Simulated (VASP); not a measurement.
Calculation: PBE GGA, VASP's PBE PAW potentials (set 64) (plane waves; VASP 6.6.1).

VASP ran on this input.

### POSCAR
```
BN
1.848270
  0.0000000000   1.0000000787   1.0000000787
  1.0000000787   0.0000000000   1.0000000787
  1.0000000787   1.0000000787   0.0000000000
B N
1 1
Cartesian
  0.0000000000   0.0000000000   0.0000000000
  0.5000000393   0.5000000393   0.5000000393
```

### KPOINTS
```
Automatic mesh
0
Gamma
12 12 12
0 0 0
```

**INCAR**
```
SYSTEM=BN
PREC=Accurate; ENCUT=520; LREAL=.FALSE.
LASPH=.TRUE.
EDIFF=1E-8; NELM=100; ALGO=Normal
ISMEAR=0; SIGMA=0.01
GGA=PE
LWAVE=.FALSE.; LCHARG=.FALSE.
LEPSILON=.TRUE.
```

POTCAR, in this order: B N (PBE.64 set). Program: vasp_std.

The run wrote:

OUTCAR:
```


 HEAD OF MICROSCOPIC STATIC DIELECTRIC TENSOR (INDEPENDENT PARTICLE, excluding Hartree and local field effects)
 ------------------------------------------------------
           4.777155     0.000000    -0.000000
          -0.000000     4.777155    -0.000000
          -0.000000     0.000000     4.777155
 ------------------------------------------------------

 MACROSCOPIC STATIC DIELECTRIC TENSOR (including local field effects in DFT)
 ------------------------------------------------------
           4.681335     0.000000     0.000000
          -0.000000     4.681335     0.000000
           0.000000    -0.000000     4.681335
 ------------------------------------------------------

 PIEZOELECTRIC TENSOR (including local field effects)  for field in x, y, z        (e  Angst)
          XX          YY          ZZ          XY          YZ          ZX
  --------------------------------------------------------------------------------
  x     0.00000    -0.00000    -0.00000     0.00000    -0.81811     0.00000
  y     0.00000    -0.00000     0.00000     0.00000     0.00000    -0.81811
  z    -0.00000     0.00000     0.00000    -0.81811     0.00000     0.00000

 PIEZOELECTRIC TENSOR (including local field effects)  for field in x, y, z        (C/m^2)
          XX          YY          ZZ          XY          YZ          ZX
  --------------------------------------------------------------------------------
  x     0.00000    -0.00000    -0.00000     0.00000    -1.03799     0.00000
  y     0.00000    -0.00000     0.00000     0.00000     0.00000    -1.03799
  z    -0.00000     0.00000     0.00000    -1.03799     0.00000     0.00000

 BORN EFFECTIVE CHARGES (including local field effects) (in |e|, cummulative output)
 ---------------------------------------------------------------------------------
 ion    1
    1     1.93874     0.00000     0.00000
    2     0.00000     1.93874     0.00000
    3    -0.00000     0.00000     1.93874
 ion    2
    1    -1.93874     0.00000     0.00000
    2     0.00000    -1.93874     0.00000
    3     0.00000     0.00000    -1.93874
```
(Selected blocks of OUTCAR.)

The compound is BN in the zinc blende structure. This cell is one point of a volume scan, at 1.06 of the reference volume.
